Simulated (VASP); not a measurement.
# RbGdSe2 (R-3m) in VASP: further runs, part 2 of 2

VASP 6.6.1. Earlier steps stand in the parts before.

### 3 Single point, PBEsol+U, collinear spin, ferromagnetic start

Contents of INCAR:

```
ALGO = Normal
EDIFF = 1E-7
ENCUT = 520
GGA = PS
ISIF = 2
ISMEAR = 0
ISPIN = 2
LASPH = T
LCHARG = F
LDAU = T
LDAUJ = 0 0 0
LDAUL = -1 3 -1
LDAUPRINT = 1
LDAUTYPE = 2
LDAUU = 0 8 0
LMAXMIX = 6
LORBIT = 11
LREAL = F
LWAVE = F
MAGMOM = 0 5.53 -0.04 -0.04
NBANDS = 32
NELM = 150
PREC = Accurate
SIGMA = 0.05
```

Contents of KPOINTS:

```
k-points
0
Gamma
  5 5 5
```

Contents of POSCAR:

```
RbGdSe2
1.0
    2.1406524700      1.2359062800      7.7713853500
   -2.1406524700      1.2359062800      7.7713853500
    0.0000000000     -2.4718125600      7.7713853500
Rb Gd Se
1 1 2
Direct
    0.5000000000      0.5000000000      0.5000000000
    0.0000000000      0.0000000000      0.0000000000
    0.2667000000      0.2667000000      0.2667000000
    0.7333000000      0.7333000000      0.7333000000
```

Potentials or basis: VASP PAW PBE potentials, release 64 (Rb_sv, Gd, Se).

Run with:

```
cat potpaw_PBE.64/Rb_sv/POTCAR potpaw_PBE.64/Gd/POTCAR potpaw_PBE.64/Se/POTCAR > POTCAR
mpirun -np 1 vasp_std > vasp.out
```

OUTCAR:

```text
EDIFF = 1E-7
   ENCUT = 520
   GGA = PS
   ISIF = 2
   ISMEAR = 0
   ISPIN = 2
   LASPH = T
   LORBIT = 11
   LREAL = F
   NELM = 150
   PREC = Accurate

 ion  position               nearest neighbor table
   1  0.500  0.500  0.500-   3 3.40   3 3.40   4 3.40   4 3.40   3 3.40   4 3.40   2 4.61   2 4.61
                             2 4.61   2 4.61   2 4.61   2 4.61
   2  0.000  0.000  0.000-   4 2.92   4 2.92   3 2.92   3 2.92   4 2.92   3 2.92   1 4.61   1 4.61
                             1 4.61   1 4.61   1 4.61   1 4.61
   3  0.267  0.267  0.267-   2 2.92   2 2.92   2 2.92   1 3.40   1 3.40   1 3.40
   4  0.733  0.733  0.733-   2 2.92   2 2.92   2 2.92   1 3.40   1 3.40   1 3.40

  LATTYP: Found a trigonal (rhomboedric) cell.
 ALAT       =     8.1550160998
 COS(alpha) =     0.8621925544

  Lattice vectors:

 A1 = (   2.1406524700,   1.2359062800,   7.7713853500)
 A2 = (  -2.1406524700,   1.2359062800,   7.7713853500)
 A3 = (   0.0000000000,  -2.4718125600,   7.7713853500)

Analysis of symmetry for initial positions (statically):
=====================================================================
 Subroutine PRICEL returns:
 Original cell was already a primitive cell.

 Routine SETGRP: Setting up the symmetry group for a
 trigonal (rhombohedral) supercell.

 Subroutine GETGRP returns: Found 12 space group operations
 (whereof 12 operations were pure point group operations)
 out of a pool of 12 trial point group operations.

The static configuration has the point symmetry D_3d.

Analysis of symmetry for dynamics (positions and initial velocities):
=====================================================================
 Subroutine PRICEL returns:
 Original cell was already a primitive cell.

 Routine SETGRP: Setting up the symmetry group for a
 trigonal (rhombohedral) supercell.

 Subroutine GETGRP returns: Found 12 space group operations
 (whereof 12 operations were pure point group operations)
 out of a pool of 12 trial point group operations.
[... 210 lines left out ...]
 cond. band min:       3.0935252437   @ k =  -0.4000  -0.4000   0.2000
 fundamental gap:      1.7335372626
 Fermi energy:         1.5981266913

 spin component 1

 k-point     1 :       0.0000    0.0000    0.0000
  band No.  band energies     occupation
      1     -43.2721      1.00000
      2     -24.5745      1.00000
      3     -20.6567      1.00000
      4     -20.5369      1.00000
      5     -20.5369      1.00000
      6     -10.3490      1.00000
[... 635 lines left out ...]
     30       6.8152      0.00000
     31       7.6279      0.00000
 Fermi energy:         1.5981266913

 spin component 2

 k-point     1 :       0.0000    0.0000    0.0000
  band No.  band energies     occupation
      1     -40.1202      1.00000
      2     -24.5766      1.00000
      3     -18.4749      1.00000
      4     -18.3083      1.00000
      5     -18.3083      1.00000
      6     -10.3526      1.00000
[... 635 lines left out ...]
     30       7.1844      0.00000
     31       7.9163      0.00000
 [bands above 31 left out]

------------------------ aborting loop because EDIFF is reached ----------------------------------------

  FORCE on cell =-STRESS in cart. coord.  units (eV):
  Direction    XX          YY          ZZ          XY          YZ          ZX
  --------------------------------------------------------------------------------------
  -------------------------------------------------------------------------------------
  Total       -0.8022698     -0.8022698      0.0144831     -0.0000000     -0.0000000      0.0000000
  in kB      -10.4195656    -10.4195656      0.1881010     -0.0000000     -0.0000000      0.0000000
  external PRESSURE =      -6.8836767 kB  Pullay stress =       0.0000000 kB

 VOLUME and BASIS-vectors are now :
 -----------------------------------------------------------------------------
  energy-cutoff  :      520.00
  volume of cell :      123.36
      direct lattice vectors                 reciprocal lattice vectors
     2.140652470  1.235906280  7.771385350     0.233573645  0.134853807  0.042892395
    -2.140652470  1.235906280  7.771385350    -0.233573645  0.134853807  0.042892395
     0.000000000 -2.471812560  7.771385350     0.000000000 -0.269707614  0.042892395

 POSITION                                       TOTAL-FORCE (eV/Angst)
 -----------------------------------------------------------------------------------
      0.00000      0.00000     11.65708        -0.000000     -0.000000      0.000000
      0.00000      0.00000      0.00000         0.000000      0.000000      0.000000
      0.00000      0.00000      6.21789         0.000000      0.000000      0.086900
      0.00000      0.00000     17.09627         0.000000      0.000000     -0.086900
 -----------------------------------------------------------------------------------
    total drift:                                0.000000     -0.000000      0.000000

  FREE ENERGIE OF THE ION-ELECTRON SYSTEM (eV)
  ---------------------------------------------------
  free  energy   TOTEN  =       -27.2415188423 eV

  energy  without entropy=      -27.2415188423  energy(sigma->0) =      -27.24151884

 total charge

# of ion       s       p       d       f       tot
--------------------------------------------------
    1        1.943   5.345   0.035   0.000   7.323
    2        2.028   5.614   0.468   6.963  15.074
    3        1.439   2.452   0.009   0.000   3.899
    4        1.439   2.452   0.009   0.000   3.899
--------------------------------------------------
tot          6.848  15.863   0.521   6.963  30.195

 magnetization (x)

# of ion       s       p       d       f       tot
--------------------------------------------------
    1       -0.000  -0.001  -0.001   0.000  -0.002
    2       -0.003  -0.077   0.054   6.915   6.888
    3       -0.002  -0.035   0.001   0.000  -0.036
    4       -0.002  -0.035   0.001   0.000  -0.036
--------------------------------------------------
tot         -0.008  -0.148   0.055   6.915   6.813
```

OSZICAR:

```text
N       E                     dE             d eps       ncg     rms          rms(c)
DAV:   1     0.294398937452E+03    0.29440E+03   -0.14483E+04  3648   0.465E+03
DAV:   2     0.248879078156E+02   -0.26951E+03   -0.24083E+03  3904   0.644E+02
DAV:   3    -0.150196429720E+02   -0.39908E+02   -0.39457E+02  3840   0.133E+02
[... 11 lines left out ...]
DAV:  15    -0.272415095613E+02   -0.29157E-04   -0.98343E-05  4256   0.741E-02    0.112E-01
DAV:  16    -0.272415133291E+02   -0.37678E-05   -0.12377E-05  3984   0.274E-02    0.456E-02
DAV:  17    -0.272415164422E+02   -0.31132E-05   -0.38676E-06  3784   0.187E-02    0.299E-02
DAV:  18    -0.272415184381E+02   -0.19959E-05   -0.18607E-06  3320   0.879E-03    0.184E-02
DAV:  19    -0.272415188173E+02   -0.37920E-06   -0.34849E-07  3032   0.361E-03    0.142E-02
DAV:  20    -0.272415188423E+02   -0.24962E-07   -0.45976E-08  2136   0.240E-03
   1 F= -.27241519E+02 E0= -.27241519E+02  d E =-.317682E-13  mag=     7.0000
```

Run time: 8.6 min. Hardware: 1 thread of Intel Xeon Platinum 8488C (Sapphire Rapids), shared host; peak memory 0.79 GiB.

What came out:

```
Free energy                                           : -27.2415 eV
Pressure                                              : -0.7 GPa
Largest force                                         : 0.087 eV/Å
Band gap on the k mesh                                : 1.73 eV (least direct gap 2.34 eV)
Net moment                                            : 7.00 μB per cell
Site moments                                          : Rb -0.00; Gd +6.89; Se -0.04 μB
Valence electrons inside the program's atomic spheres : Rb 7.32; Gd 15.07; Se 3.90
```

Forces on the atoms (eV/Å):
```
Rb   0.000  0.000  0.000
Gd   0.000  0.000  0.000
Se   0.000  0.000  0.087
Se   0.000  0.000 -0.087
```

Eigenvalues of the final occupation matrices:
| site | spin | trace | eigenvalues |
| --- | --- | --- | --- |
| site 2 f | 1 | 6.94 | 0.99 0.99 0.99 0.99 0.99 0.99 0.99 |
| site 2 f | 2 | 0.02 | 0.00 0.00 0.00 0.00 0.01 0.01 0.01 |

Caveat: the PAW data sets were made with another functional, which shifts forces and pressure a little; spin-orbit coupling is left out, which moves the levels of the heavy elements; an odd mesh through Γ misses points on the zone boundary, where band edges can lie; a cell with one magnetic atom can't hold antiferromagnetic order, which such compounds often take.
